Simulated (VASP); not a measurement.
```
CoSi2
1.0
    3.78949     0.00000     0.00000
   -1.89475     3.28180     0.00000
    0.00000     0.00000    30.46819
Si Co
10 5
Direct
  0.00000   0.00000   0.27151
  0.66667   0.33333   0.37306
  0.33333   0.66667   0.32228
  0.33333   0.66667   0.47461
  0.00000   0.00000   0.42384
  0.00000   0.00000   0.57616
  0.66667   0.33333   0.52539
  0.66667   0.33333   0.67772
  0.33333   0.66667   0.62694
  0.00000   0.00000   0.72849
  0.66667   0.33333   0.29690
  0.33333   0.66667   0.39845
  0.00000   0.00000   0.50000
  0.66667   0.33333   0.60155
  0.33333   0.66667   0.70310
```

Calculation: PBE GGA, VASP's PBE PAW potentials (set 64) (plane waves; VASP). Run with PREC = Normal, EDIFF = 1E-5, 400 eV cut-off, 8×8×1 Γ-centred mesh, first-order Methfessel-Paxton smearing of 0.10 eV, potentials Si Co.

Task: The ions are relaxed. Predict the relaxed structure.

Result: 
```
CoSi2
1.0
    3.78949     0.00000     0.00000
   -1.89475     3.28180     0.00000
    0.00000     0.00000    30.46819
Si Co
10 5
Direct
  0.00000   0.00000   0.27583
  0.66667   0.33333   0.37298
  0.33333   0.66667   0.32266
  0.33333   0.66667   0.47516
  0.00000   0.00000   0.42357
  0.00000   0.00000   0.57643
  0.66667   0.33333   0.52484
  0.66667   0.33333   0.67734
  0.33333   0.66667   0.62702
  0.00000   0.00000   0.72417
  0.66667   0.33333   0.29720
  0.33333   0.66667   0.39899
  0.00000   0.00000   0.50000
  0.66667   0.33333   0.60101
  0.33333   0.66667   0.70280
```

Task: How much energy does the relaxation gain?

Result: The energy (σ→0) changes by -6.2 meV/atom, in 15 ionic steps.

```json
[
 {"step": "1", "E(σ→0) (eV)": "-94.1087", "max force (eV/Å)": "0.649", "pressure (GPa)": "-1.04", "volume (Å³)": "378.91"},
 {"step": "2", "E(σ→0) (eV)": "-94.1634", "max force (eV/Å)": "0.403", "pressure (GPa)": "-0.94", "volume (Å³)": "378.91"},
 {"step": "3", "E(σ→0) (eV)": "-94.1808", "max force (eV/Å)": "0.302", "pressure (GPa)": "-0.82", "volume (Å³)": "378.91"},
 {"step": "4", "E(σ→0) (eV)": "-94.1927", "max force (eV/Å)": "0.101", "pressure (GPa)": "-0.77", "volume (Å³)": "378.91"},
 {"step": "5", "E(σ→0) (eV)": "-94.1942", "max force (eV/Å)": "0.091", "pressure (GPa)": "-0.70", "volume (Å³)": "378.91"},
 {"step": "6", "E(σ→0) (eV)": "-94.1965", "max force (eV/Å)": "0.041", "pressure (GPa)": "-0.64", "volume (Å³)": "378.91"},
 {"step": "7", "E(σ→0) (eV)": "-94.1973", "max force (eV/Å)": "0.040", "pressure (GPa)": "-0.50", "volume (Å³)": "378.91"},
 {"step": "8", "E(σ→0) (eV)": "-94.1979", "max force (eV/Å)": "0.032", "pressure (GPa)": "-0.52", "volume (Å³)": "378.91"},
 {"step": "9", "E(σ→0) (eV)": "-94.1982", "max force (eV/Å)": "0.068", "pressure (GPa)": "-0.48", "volume (Å³)": "378.91"},
 {"step": "10", "E(σ→0) (eV)": "-94.1986", "max force (eV/Å)": "0.067", "pressure (GPa)": "-0.45", "volume (Å³)": "378.91"},
 {"step": "11", "E(σ→0) (eV)": "-94.1994", "max force (eV/Å)": "0.055", "pressure (GPa)": "-0.41", "volume (Å³)": "378.91"},
 {"step": "12", "E(σ→0) (eV)": "-94.2007", "max force (eV/Å)": "0.036", "pressure (GPa)": "-0.26", "volume (Å³)": "378.91"},
 {"step": "13", "E(σ→0) (eV)": "-94.2010", "max force (eV/Å)": "0.047", "pressure (GPa)": "-0.07", "volume (Å³)": "378.91"},
 {"step": "14", "E(σ→0) (eV)": "-94.2012", "max force (eV/Å)": "0.035", "pressure (GPa)": "-0.16", "volume (Å³)": "378.91"},
 {"step": "15", "E(σ→0) (eV)": "-94.2016", "max force (eV/Å)": "0.018", "pressure (GPa)": "-0.12", "volume (Å³)": "378.91"}
]
```

The cell is a thin slab with vacuum, built from CoSi2 (fluorite): (111) face. The run is not spin-polarised, so no magnetic state was tried.
